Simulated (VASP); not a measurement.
Crystal: B2Rh.

```
B Rh
1.0
     0.00000    3.11693    3.11693
     3.11693    0.00000    3.11693
     3.11693    3.11693    0.00000
B Rh
4 2
Direct
  0.62500 0.12500 0.62500
  0.62500 0.62500 0.12500
  0.12500 0.62500 0.62500
  0.62500 0.62500 0.62500
  0.25000 0.25000 0.25000
  0.00000 0.00000 0.00000
```

The cell was built by a generator and needn't be a form met in nature.

- Program: VASP 6.6.1
- Task: relaxation of cell and atoms
- Functional: PBE
- Potentials or basis: VASP PAW PBE potentials, release 64 (B, Rh_pv)
- Cutoff: 600 eV
- k mesh: 7 × 7 × 7
- Occupations: gaussian, width 0.05 eV
- Spin: no spin polarisation

At the start: pressure -33.0 GPa; volume 10.09 Å³/atom.

**Question.** How do energy, volume and symmetry change on relaxing?

**Answer.** Over 7 steps the energy falls by 188.1 meV/atom and the volume is 8.53 Å³/atom (-15.5 %); space group Fd-3m (No. 227, to 0.05 Å).

The path:
```tsv
step	energy change (eV)	largest force (eV/Å)	pressure (GPa)	volume (Å³)
1	0.0000	0.0000	-33.05	60.56
2	0.0399	0.0000	60.71	44.09
3	-1.1278	0.0000	-1.28	51.41
4	-1.1288	0.0000	-0.31	51.23
5	-1.1286	0.0000	0.65	51.05
6	-1.1286	0.0000	-0.69	51.29
7	-1.1288	0.0000	-0.02	51.17
```

Final structure:
```
B Rh
1.0
     0.00000    2.94668    2.94668
     2.94668    0.00000    2.94668
     2.94668    2.94668    0.00000
B Rh
4 2
Direct
  0.62500 0.12500 0.62500
  0.62500 0.62500 0.12500
  0.12500 0.62500 0.62500
  0.62500 0.62500 0.62500
  0.25000 0.25000 0.25000
  0.00000 0.00000 0.00000
```

Caveat: the volume moved by over 15 % at a fixed basis, so the end points are rough.

The PBE cell relaxation behind this (6 atoms in its input) took 2.3 min of wall time on one MPI rank of AMD EPYC 9R45 (Zen 5). The command was `mpirun -np 1 vasp_std > vasp.out`. The host was shared, so the time is rough.
